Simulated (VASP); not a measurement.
Level of theory: LDA (Ceperley-Alder, Perdew-Zunger), VASP's LDA PAW potentials (set 64) (plane waves; VASP 6.6.1).

A VASP calculation is set up with these files.

**POSCAR**
```
PbI2
1.0
  4.4564896374   0.0000000000   0.0000000000
 -2.2282448187   3.8594334605   0.0000000000
  0.0000000000   0.0000000000  13.7259817339
Pb I
2 4
direct
  0.6666670000   0.3333330000   0.5000531313
  0.3333330000   0.6666670000   0.0000531313
  0.6666670000   0.3333330000   0.8634113794
  0.3333330000   0.6666670000   0.3634113794
  0.0000000000   0.0000000000   0.1365354893
  0.0000000000   0.0000000000   0.6365354893
```

**INCAR**
```
SYSTEM = PbI2
PREC = Accurate
ENCUT = 400
EDIFF = 1E-8
NELM = 100
ALGO = Normal
LREAL = .FALSE.
LASPH = .TRUE.
ISMEAR = 0
SIGMA = 0.01
LMAXMIX = 4
LWAVE = .FALSE.
LCHARG = .FALSE.
IBRION = 8
NSW = 1
LEPSILON = .TRUE.
```

KPOINTS:
```
Automatic mesh
0
Gamma
7 7 2
0 0 0
```

POTCAR, in this order: Pb_d I (LDA.64 set). Program: vasp_std.

Output

**OUTCAR**
```


 HEAD OF MICROSCOPIC STATIC DIELECTRIC TENSOR (INDEPENDENT PARTICLE, excluding Hartree and local field effects)
 ------------------------------------------------------
           8.079529     0.000000     0.000000
           0.000000     8.079530     0.000000
           0.000000    -0.000000     8.031255
 ------------------------------------------------------

 MACROSCOPIC STATIC DIELECTRIC TENSOR (including local field effects in DFT)
 ------------------------------------------------------
           7.338299    -0.000000    -0.000000
           0.000000     7.338300     0.000000
          -0.000000     0.000000     5.899636
 ------------------------------------------------------

 PIEZOELECTRIC TENSOR (including local field effects)  for field in x, y, z        (e  Angst)
          XX          YY          ZZ          XY          YZ          ZX
  --------------------------------------------------------------------------------
  x     0.00000     0.00000     0.00000     0.00000     0.00000     0.18435
  y    -0.00000     0.00000     0.00000     0.00000     0.18436     0.00000
  z     0.03021     0.03021    -0.00271     0.00000     0.00000     0.00000

 PIEZOELECTRIC TENSOR (including local field effects)  for field in x, y, z        (C/m^2)
          XX          YY          ZZ          XY          YZ          ZX
  --------------------------------------------------------------------------------
  x     0.00000     0.00000     0.00000     0.00000     0.00000     0.01251
  y    -0.00000     0.00000     0.00000     0.00000     0.01251     0.00000
  z     0.00205     0.00205    -0.00018     0.00000     0.00000     0.00000

 BORN EFFECTIVE CHARGES (including local field effects) (in |e|, cummulative output)
 ---------------------------------------------------------------------------------
 ion    1
    1     4.04015     0.00000     0.00000
    2     0.00000     4.04015     0.00000
    3     0.00000     0.00000     2.00493
 ion    2
    1     4.04015     0.00000     0.00000
    2    -0.00000     4.04015    -0.00000
    3     0.00000    -0.00000     2.00493
 ion    3
    1    -1.99676     0.00000     0.00000
    2     0.00000    -1.99676    -0.00000
    3     0.00000    -0.00000    -0.97923
 ion    4
    1    -1.99676     0.00000     0.00000
    2    -0.00000    -1.99676     0.00000
    3     0.00000     0.00000    -0.97923
 ion    5
    1    -2.04340     0.00000     0.00000
    2     0.00000    -2.04340     0.00000
    3     0.00000     0.00000    -1.02571
 ion    6
    1    -2.04340     0.00000     0.00000
    2    -0.00000    -2.04340     0.00000
    3     0.00000     0.00000    -1.02571

   1 f  =    3.866927 THz    24.296621 2PiTHz  128.986814 cm-1    15.992320 meV

   2 f  =    3.518399 THz    22.106752 2PiTHz  117.361152 cm-1    14.550922 meV

   3 f  =    2.909747 THz    18.282478 2PiTHz   97.058706 cm-1    12.033740 meV

   4 f  =    2.745056 THz    17.247693 2PiTHz   91.565197 cm-1    11.352632 meV

   5 f  =    2.408445 THz    15.132709 2PiTHz   80.337093 cm-1     9.960526 meV

   6 f  =    2.408445 THz    15.132708 2PiTHz   80.337088 cm-1     9.960525 meV

   7 f  =    2.320089 THz    14.577551 2PiTHz   77.389848 cm-1     9.595114 meV

   8 f  =    2.320089 THz    14.577550 2PiTHz   77.389844 cm-1     9.595113 meV

   9 f  =    2.108995 THz    13.251208 2PiTHz   70.348510 cm-1     8.722100 meV

  10 f  =    2.108995 THz    13.251207 2PiTHz   70.348506 cm-1     8.722099 meV

  11 f  =    2.005371 THz    12.600115 2PiTHz   66.891964 cm-1     8.293543 meV

  12 f  =    2.005371 THz    12.600115 2PiTHz   66.891961 cm-1     8.293542 meV

  13 f  =    0.920082 THz     5.781045 2PiTHz   30.690626 cm-1     3.805151 meV

  14 f  =    0.471615 THz     2.963246 2PiTHz   15.731392 cm-1     1.950443 meV

  15 f  =    0.471615 THz     2.963246 2PiTHz   15.731391 cm-1     1.950443 meV

  16 f/i=    0.003023 THz     0.018994 2PiTHz    0.100836 cm-1     0.012502 meV

  17 f/i=    0.007899 THz     0.049633 2PiTHz    0.263496 cm-1     0.032669 meV

  18 f/i=    0.007899 THz     0.049633 2PiTHz    0.263496 cm-1     0.032669 meV

 MACROSCOPIC STATIC DIELECTRIC TENSOR IONIC CONTRIBUTION
 ------------------------------------------------------
          13.352793    -0.000000     0.000000
          -0.000000    13.352795     0.000000
           0.000000     0.000000     1.066803
 ------------------------------------------------------

 ELASTIC MODULI CONTR FROM IONIC RELAXATION (kBar)
 Direction    XX          YY          ZZ          XY          YZ          ZX
 --------------------------------------------------------------------------------
 XX        -224.7774    -46.6281   -172.2232     -0.0000      0.0000      0.0000
 YY         -46.6281   -224.7774   -172.2232      0.0000      0.0000     -0.0000
 ZZ        -172.2232   -172.2232   -218.5791     -0.0000     -0.0000     -0.0000
 XY          -0.0000      0.0000     -0.0000    -89.0747     -0.0000     -0.0000
 YZ          -0.0000      0.0000     -0.0000     -0.0000   -218.5956      0.0000
 ZX           0.0000     -0.0000     -0.0000      0.0000      0.0000   -192.0027
 --------------------------------------------------------------------------------
...
```
(Selected blocks of OUTCAR.)

OUTCAR:
```
 val. band max:        3.2869231012   @ k =   0.0000   0.0000   0.0000

 cond. band min:       5.2136431171   @ k =   0.0000   0.0000   0.0000


 Fermi energy:         3.3853577598

 k-point     1 :       0.0000    0.0000    0.0000
  band No.  band energies     occupation
      1     -13.0016      2.00000
      2     -13.0016      2.00000
      3     -13.0016      2.00000
      4     -13.0016      2.00000
      5     -12.9748      2.00000
      6     -12.9746      2.00000
      7     -12.9679      2.00000
      8     -12.9679      2.00000
      9     -12.9679      2.00000
     10     -12.9679      2.00000
     11      -9.4228      2.00000
     12      -9.1860      2.00000
     13      -8.8841      2.00000
     14      -8.5563      2.00000
     15      -4.0289      2.00000
     16      -3.7493      2.00000
     17       0.8338      2.00000
     18       1.8004      2.00000
     19       1.8734      2.00000
     20       1.8734      2.00000
     21       2.0839      2.00000
     22       2.0839      2.00000
     23       2.1250      2.00000
     24       2.1250      2.00000
     25       2.2686      2.00000
     26       2.3706      2.00000
     27       2.3706      2.00000
     28       3.2869      2.00000
     29       5.2136      0.00000
     30       5.4945      0.00000
     31       6.2480      0.00000
     32       6.2480      0.00000
     33       6.3676      0.00000

 k-point     2 :       0.1429   -0.0000    0.0000
  band No.  band energies     occupation
      1     -13.0111      2.00000
      2     -13.0110      2.00000
      3     -12.9983      2.00000
      4     -12.9983      2.00000
      5     -12.9725      2.00000
      6     -12.9724      2.00000
      7     -12.9695      2.00000
      8     -12.9694      2.00000
      9     -12.9666      2.00000
     10     -12.9666      2.00000
     11      -9.3184      2.00000
     12      -9.0910      2.00000
     13      -8.8099      2.00000
     14      -8.5054      2.00000
     15      -4.0615      2.00000
...
```

The dielectric response may not be converged in the k-mesh; for small gaps it tends to come out too large. Unless said otherwise, spin-orbit coupling is left out, though it shifts the bands of the heavy elements here.

The structure comes from a computed database's PbI2 entry (P6_3mc); how it stands against other phases isn't given here. It was relaxed first, which changed the volume by -12 %.
